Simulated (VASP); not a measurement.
A convergence study with VASP on ZnSe (zinc blende): one setting is varied, all else stays as given below, so the limit is that of these other settings. ε∞ is the independent-particle value. The Γ-centred mesh is coarse for ε∞ of a semiconductor with its direct gap at Γ and can make it markedly too high, so only the convergence with the number of bands is tested here.

```yaml
crystal:
  lattice:
    - [0.00000, 2.83500, 2.83500]
    - [2.83500, 0.00000, 2.83500]
    - [2.83500, 2.83500, 0.00000]
  atoms:
    - { symbol: Zn, position: [0.00000, 0.00000, 0.00000] }
    - { symbol: Se, position: [0.25000, 0.25000, 0.25000] }
```

Level of theory: PBEsol GGA, VASP's PBE PAW potentials (set 64) (plane waves; VASP 6.6.1). The tightest run used: 550 eV cut-off, 7×7×7 Γ-centred mesh, Gaussian smearing of 0.050 eV, potentials Zn Se.

```csv
setting,mean ε∞,bands
NBANDS = 10,6.95,10
NBANDS = 11,8.11,11
NBANDS = 13,8.89,13
```

Task: These are the cheaper rows. Estimate the results at NBANDS = 73, and how far the last row shown lies from them.

Result: 
```
quantity  tightest run  last row shown is off by
--------  ------------  ------------------------
mean ε∞           9.17                     -0.28
```

The compound is ZnSe in the zinc blende structure. The cell was not relaxed at this level.
